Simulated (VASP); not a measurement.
Given:

```xyz
5
Lattice="4.1851 0.0000 0.0000 0.0000 4.1851 0.0000 0.0000 0.0000 4.1851" Properties=species:S:1:pos:R:3 pbc="T T T"
Rb     0.0000     0.0000     0.0000
V      2.0925     2.0925     2.0925
F      0.0000     2.0925     2.0925
F      2.0925     0.0000     2.0925
F      2.0925     2.0925     0.0000
```

Level of theory: r2SCAN meta-GGA, VASP's PBE PAW potentials (set 64) (plane waves; VASP 6.6.1). Run with 520 eV cut-off, 5×5×5 Γ-centred mesh, Gaussian smearing of 0.050 eV, potentials Rb_sv V_sv F.

The run has a spin-polarised start. With one V per cell, the order is ferromagnetic. Other spin orders were not tried in this run.

Q: Predict the cell moment, energy per atom (σ→0).

A: 
```json
{
 "cell_moment": "3.00 μB",
 "energy per atom (σ→0)": "-10.551 eV/atom"
}
```

Q: Give the moment on each site (PAW-sphere projection).

A: 
```json
[
 {"site": "Rb1", "moment (μB)": "0.00"},
 {"site": "V2", "moment (μB)": "2.70"},
 {"site": "F3", "moment (μB)": "0.02"},
 {"site": "F4", "moment (μB)": "0.02"},
 {"site": "F5", "moment (μB)": "0.02"}
]
```

Only differences to runs with the same potentials and settings are physical.

The structure comes from a computed database's RbVF3 entry (Pm-3m); how it stands against other phases isn't given here. It was relaxed first. The start is the result of an earlier pass.
